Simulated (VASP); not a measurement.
All values below come from TPSS meta-GGA, VASP's PBE PAW potentials (set 64) (plane waves; VASP).

Input for VASP

INCAR:
```
SYSTEM = InAs
PREC = Accurate; ENCUT = 520; LREAL = .FALSE.
LASPH = .TRUE.
EDIFF = 1E-6; NELM = 100; ALGO = Normal
LMAXMIX = 4; LMIXTAU = .TRUE.
ISMEAR = 1; SIGMA = 0.1
METAGGA = TPSS
IBRION = 2; NSW = 60; ISIF = 3
EDIFFG = -0.01
LWAVE = .FALSE.; LCHARG = .FALSE.
```

**KPOINTS**
```
Automatic mesh
0
Gamma
9 9 9
0 0 0
```

POSCAR:
```
InAs
1.0
  0.0000000000   3.0806034390   3.0806034390
  3.0806034390   0.0000000000   3.0806034390
  3.0806034390   3.0806034390   0.0000000000
In As
1 1
Cart
  0.0000000000   0.0000000000   0.0000000000
  1.5403017195   1.5403017195   1.5403017195
```

POTCAR, in this order: In_d As (PBE.64 set). Program: vasp_std.

What VASP printed:

OUTCAR:
```
 ion  position               nearest neighbor table
   1  0.000  0.000  0.000-   2 2.67   2 2.67   2 2.67   2 2.67
   2  0.250  0.250  0.250-   1 2.67   1 2.67   1 2.67   1 2.67
  LATTYP: Found a face centered cubic cell.
 ALAT       =     6.1612068780
 Subroutine PRICEL returns:
 Original cell was already a primitive cell.
 Subroutine GETGRP returns: Found 24 space group operations
The static configuration has the point symmetry T_d .
The dynamic configuration has the point symmetry T_d .
 Subroutine INISYM returns: Found 24 space group operations
 Subroutine IBZKPT returns following result:
 Found     35 irreducible k-points:

 Following reciprocal coordinates:
            Coordinates               Weight
  0.000000  0.000000  0.000000      1.000000
  0.111111  0.000000  0.000000      8.000000
  0.222222  0.000000  0.000000      8.000000
  0.333333  0.000000  0.000000      8.000000
  0.444444  0.000000  0.000000      8.000000
  0.111111  0.111111  0.000000      6.000000
  0.222222  0.111111  0.000000     24.000000
  0.333333  0.111111  0.000000     24.000000
  0.444444  0.111111  0.000000     24.000000
 -0.444444  0.111111  0.000000     24.000000
 -0.333333  0.111111  0.000000     24.000000
 -0.222222  0.111111  0.000000     24.000000
 -0.111111  0.111111  0.000000     12.000000
  0.222222  0.222222  0.000000      6.000000
  0.333333  0.222222  0.000000     24.000000
  0.444444  0.222222  0.000000     24.000000
 -0.444444  0.222222  0.000000     24.000000
 -0.333333  0.222222  0.000000     24.000000
 -0.222222  0.222222  0.000000     12.000000
  0.333333  0.333333  0.000000      6.000000
  0.444444  0.333333  0.000000     24.000000
 -0.444444  0.333333  0.000000     24.000000
 -0.333333  0.333333  0.000000     12.000000
  0.444444  0.444444  0.000000      6.000000
...
```

File OSZICAR:
```
       N       E                     dE             d eps       ncg     rms          rms(c)
DAV:   1     0.920015398285E+02    0.92002E+02   -0.85337E+03   918   0.149E+03
DAV:   2    -0.180341534523E+02   -0.11004E+03   -0.10646E+03   960   0.322E+02
DAV:   3    -0.261515754075E+02   -0.81174E+01   -0.80433E+01  1195   0.915E+01
DAV:   4    -0.263442045638E+02   -0.19263E+00   -0.19253E+00   991   0.157E+01
DAV:   5    -0.263515509813E+02   -0.73464E-02   -0.73462E-02  1304   0.277E+00    0.491E+00
DAV:   6    -0.237987757103E+02    0.25528E+01   -0.44522E+00   930   0.383E+01    0.195E+00
DAV:   7    -0.383012397377E+05   -0.38277E+05   -0.37426E+05  1343   0.581E+04    0.919E+01
DAV:   8    -0.225375761354E+02    0.38279E+05   -0.51586E+03  1060   0.154E+02    0.306E+00
DAV:   9    -0.238643550988E+02   -0.13268E+01   -0.93503E+00   973   0.857E+00    0.126E+00
DAV:  10    -0.238575995826E+02    0.67555E-02   -0.89757E-01  1155   0.372E+00    0.106E+00
DAV:  11    -0.238853244869E+02   -0.27725E-01   -0.40685E-02   996   0.126E+00    0.827E-01
DAV:  12    -0.238825320181E+02    0.27925E-02   -0.15627E-02  1018   0.990E-01    0.561E-01
DAV:  13    -0.238883217595E+02   -0.57897E-02   -0.59348E-03  1038   0.631E-01    0.468E-01
DAV:  14    -0.238736016586E+02    0.14720E-01   -0.27468E-03   940   0.523E-01    0.455E-01
DAV:  15    -0.238841192930E+02   -0.10518E-01   -0.23450E-03   950   0.440E-01    0.411E-01
DAV:  16    -0.238851707621E+02   -0.10515E-02   -0.21201E-03   920   0.360E-01    0.413E-01
DAV:  17    -0.238870217728E+02   -0.18510E-02   -0.64300E-04   910   0.250E-01    0.413E-01
DAV:  18    -0.238866824121E+02    0.33936E-03   -0.46983E-05  1120   0.745E-02    0.416E-01
DAV:  19    -0.238870610576E+02   -0.37865E-03   -0.48890E-05   920   0.925E-02    0.422E-01
DAV:  20    -0.238855406336E+02    0.15204E-02   -0.13104E-04   920   0.136E-01    0.423E-01
DAV:  21    -0.238853526990E+02    0.18793E-03   -0.28212E-05   920   0.585E-02    0.425E-01
DAV:  22    -0.238854116591E+02   -0.58960E-04   -0.32592E-06  1070   0.241E-02    0.426E-01
DAV:  23    -0.238854494369E+02   -0.37778E-04   -0.27256E-06   925   0.230E-02    0.427E-01
DAV:  24    -0.238855306016E+02   -0.81165E-04   -0.92782E-08   555   0.344E-03    0.425E-01
DAV:  25    -0.238857179249E+02   -0.18732E-03   -0.65906E-06   910   0.341E-02    0.428E-01
DAV:  26    -0.238892305988E+02   -0.35127E-02   -0.22954E-04   910   0.153E-01    0.386E-01
DAV:  27    -0.238921331289E+02   -0.29025E-02   -0.36260E-04   910   0.168E-01    0.276E-01
DAV:  28    -0.238933181328E+02   -0.11850E-02   -0.14896E-04   935   0.912E-02    0.189E-01
DAV:  29    -0.238935882662E+02   -0.27013E-03   -0.24450E-05  1100   0.359E-02    0.158E-01
DAV:  30    -0.238938407884E+02   -0.25252E-03   -0.32556E-05   930   0.384E-02    0.116E-01
DAV:  31    -0.238940602262E+02   -0.21944E-03   -0.69995E-05   930   0.616E-02    0.430E-02
DAV:  32    -0.238940831167E+02   -0.22891E-04   -0.11528E-05  1140   0.252E-02    0.202E-02
DAV:  33    -0.238940973106E+02   -0.14194E-04   -0.79897E-06   930   0.218E-02    0.627E-03
DAV:  34    -0.238940961580E+02    0.11526E-05   -0.15644E-06  1039   0.896E-03    0.317E-03
DAV:  35    -0.238941003654E+02   -0.42074E-05   -0.46651E-07   688   0.673E-03    0.119E-03
DAV:  36    -0.238941015652E+02   -0.11998E-05   -0.53257E-08   520   0.273E-03    0.165E-04
DAV:  37    -0.238941015124E+02    0.52779E-07   -0.17351E-08   480   0.152E-03
   1 F= -.23894102E+02 E0= -.23894206E+02  d E =-.238941E+02
```

### OUTCAR
```
------------------------ aborting loop because EDIFF is reached ----------------------------------------
  FORCE on cell =-STRESS in cart. coord.  units (eV):
  Direction    XX          YY          ZZ          XY          YZ          ZX
  --------------------------------------------------------------------------------------
  Total       -0.0143334     -0.0143334     -0.0143334      0.0000000      0.0000000     -0.0000000
  in kB       -0.3927561     -0.3927561     -0.3927561      0.0000000      0.0000000     -0.0000000
  external PRESSURE =      -0.3927561 kB  Pullay stress =       0.0000000 kB
  volume of cell :       58.47
      direct lattice vectors                 reciprocal lattice vectors
     0.000000000  3.080603439  3.080603439    -0.162305863  0.162305863  0.162305863
     3.080603439  0.000000000  3.080603439     0.162305863 -0.162305863  0.162305863
     3.080603439  3.080603439  0.000000000     0.162305863  0.162305863 -0.162305863
  FREE ENERGIE OF THE ION-ELECTRON SYSTEM (eV)
  ---------------------------------------------------
  free  energy   TOTEN  =       -23.8941015124 eV

  energy  without entropy=      -23.8944139381  energy(sigma->0) =      -23.89420565

 reached required accuracy - stopping structural energy minimisation
```
(Selected blocks of OUTCAR.)

**OUTCAR**
```
 val. band max:        3.7709400751   @ k =   0.1111   0.0000   0.0000

 cond. band min:       3.9124706698   @ k =   0.0000   0.0000   0.0000


 Fermi energy:         3.8990123742

 k-point     1 :       0.0000    0.0000    0.0000
  band No.  band energies     occupation
      1     -10.4405      2.00000
      2     -10.4405      2.00000
      3     -10.4405      2.00000
      4     -10.3318      2.00000
      5     -10.3318      2.00000
      6      -7.7505      2.00000
      7       3.5553      2.00001
      8       3.9125      0.77448
      9       3.9125      0.77448
     10       3.9125      0.77447
     11       7.9249      0.00000
     12       7.9249      0.00000
     13       7.9249      0.00000

 k-point     2 :       0.1111    0.0000    0.0000
  band No.  band energies     occupation
      1     -10.4536      2.00000
      2     -10.4364      2.00000
      3     -10.4364      2.00000
      4     -10.3316      2.00000
      5     -10.3316      2.00000
      6      -7.6328      2.00000
      7       2.2177      2.00000
      8       3.7709      2.07002
      9       3.7709      2.07002
     10       4.8452     -0.00000
     11       7.9809      0.00000
     12       8.1384      0.00000
     13       8.1384      0.00000

 k-point     3 :       0.2222    0.0000    0.0000
  band No.  band energies     occupation
      1     -10.4856      2.00000
      2     -10.4271      2.00000
      3     -10.4271      2.00000
      4     -10.3310      2.00000
      5     -10.3310      2.00000
      6      -7.3046      2.00000
      7       0.6747      2.00000
      8       3.4663      2.00000
      9       3.4663      2.00000
     10       5.1374     -0.00000
     11       8.5308      0.00000
     12       8.5308      0.00000
     13       8.7182      0.00000

 k-point     4 :       0.3333    0.0000    0.0000
  band No.  band energies     occupation
      1     -10.5198      2.00000
      2     -10.4185      2.00000
      3     -10.4185      2.00000
...
```

Unless said otherwise, spin-orbit coupling is left out, though it shifts the bands of the heavy elements here.

The compound is InAs in the zinc blende structure. It was relaxed first, which changed the volume by +5 %. The start is the result of an earlier pass. At this level InAs comes out without a gap, though it is a semiconductor in reality: at Γ the s-like conduction state (band 7) falls below the p-like triplet (bands 8 to 10), which is only partly filled. The "val. band max" and "cond. band min" that VASP prints therefore don't enclose a true gap; they come from sorting partly filled bands on a finite k-mesh.
